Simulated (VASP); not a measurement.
Computed with PBEsol GGA, VASP's PBE PAW potentials (set 64) (plane waves; VASP 6.6.1).

The input files of a VASP run:

### KPOINTS
```
k-points along high-symmetry lines
15
Line-mode
Reciprocal
  0.000000   0.000000   0.000000 ! GAMMA
  0.500000   0.000000   0.500000 ! X

  0.500000   0.000000   0.500000 ! X
  0.625000   0.250000   0.625000 ! U

  0.375000   0.375000   0.750000 ! K
  0.000000   0.000000   0.000000 ! GAMMA

  0.000000   0.000000   0.000000 ! GAMMA
  0.500000   0.500000   0.500000 ! L

  0.500000   0.500000   0.500000 ! L
  0.500000   0.250000   0.750000 ! W

  0.500000   0.250000   0.750000 ! W
  0.500000   0.000000   0.500000 ! X
```

POSCAR:
```
Ir
1
    0.0000000000     1.9166122003     1.9166122003
    1.9166122003    -0.0000000000     1.9166122003
    1.9166122003     1.9166122003     0.0000000000
Ir
1
Direct
  0.0000000000   0.0000000000   0.0000000000
```

**INCAR**
```
SYSTEM = Ir
PREC = Accurate
ENCUT = 400
EDIFF = 1E-7
NELM = 100
ALGO = Normal
LREAL = .FALSE.
LASPH = .TRUE.
ISMEAR = 0
SIGMA = 0.05
GGA = PS
LMAXMIX = 6
LWAVE = .FALSE.
LCHARG = .FALSE.
LORBIT = 11
ICHARG = 11
```

POTCAR, in this order: Ir (PBE.64 set). Program: vasp_std. Read from the step before: CHGCAR.

Output

### OSZICAR
```
       N       E                     dE             d eps       ncg     rms          rms(c)
DAV:   1     0.363744672619E+02    0.36374E+02   -0.38002E+03  1520   0.811E+02
DAV:   2    -0.921976072231E+01   -0.45594E+02   -0.42491E+02  1480   0.194E+02
DAV:   3    -0.972714193395E+01   -0.50738E+00   -0.50672E+00  1968   0.269E+01
DAV:   4    -0.973026928298E+01   -0.31273E-02   -0.31271E-02  1904   0.160E+00
DAV:   5    -0.973030347390E+01   -0.34191E-04   -0.34191E-04  2040   0.114E-01
DAV:   6    -0.973030421526E+01   -0.74136E-06   -0.74193E-06  2000   0.104E-02
DAV:   7    -0.973030422079E+01   -0.55309E-08   -0.50826E-08  1896   0.615E-04
   1 F= -.97303042E+01 E0= -.97292571E+01  d E =-.209427E-02
```

File OUTCAR:
```
 val. band max:       10.7999429081   @ k =   0.5000   0.0357   0.5357

 cond. band min:      10.8171045703   @ k =   0.3929   0.0000   0.3929



 k-point     1 :       0.0000    0.0000    0.0000
  band No.  band energies     occupation
      1      -0.9132      2.00000
      2       6.3941      2.00000
      3       6.3941      2.00000
      4       6.3941      2.00000
      5       9.1303      2.00000
      6       9.1303      2.00000
      7      24.6372      0.00000
      8      30.2396      0.00000

 k-point     2 :       0.0357    0.0000    0.0357
  band No.  band energies     occupation
      1      -0.8365      2.00000
      2       6.3342      2.00000
      3       6.4373      2.00000
      4       6.4373      2.00000
      5       9.0613      2.00000
      6       9.1531      2.00000
      7      24.7719      0.00000
      8      29.9659      0.00000

 k-point     3 :       0.0714    0.0000    0.0714
  band No.  band energies     occupation
      1      -0.6093      2.00000
      2       6.1614      2.00000
      3       6.5666      2.00000
      4       6.5666      2.00000
      5       8.8616      2.00000
      6       9.2207      2.00000
      7      25.1673      0.00000
      8      29.3957      0.00000

 k-point     4 :       0.1071    0.0000    0.1071
  band No.  band energies     occupation
      1      -0.2399      2.00000
      2       5.8944      2.00000
      3       6.7806      2.00000
      4       6.7806      2.00000
      5       8.5529      2.00000
      6       9.3309      2.00000
      7      25.7998      0.00000
      8      28.8511      0.00000

 k-point     5 :       0.1429    0.0000    0.1429
  band No.  band energies     occupation
      1       0.2550      2.00000
      2       5.5587      2.00000
      3       7.0771      2.00000
      4       7.0771      2.00000
      5       8.1720      2.00000
      6       9.4799      2.00000
      7      26.6352      0.00000
      8      28.4602      0.00000
...
```

The density is held fixed in this step, so its total energy and stress have no physical meaning. Unless said otherwise, spin-orbit coupling is left out, though it shifts the bands of the heavy elements here.

The crystal is Ir in the fcc structure, a metal: the "val. band max" and "cond. band min" lines only mark levels on either side of the Fermi level at the k-points sampled, not the edges of a band gap. The occupations come from the k-points of this path, not from a regular mesh. It was relaxed first.
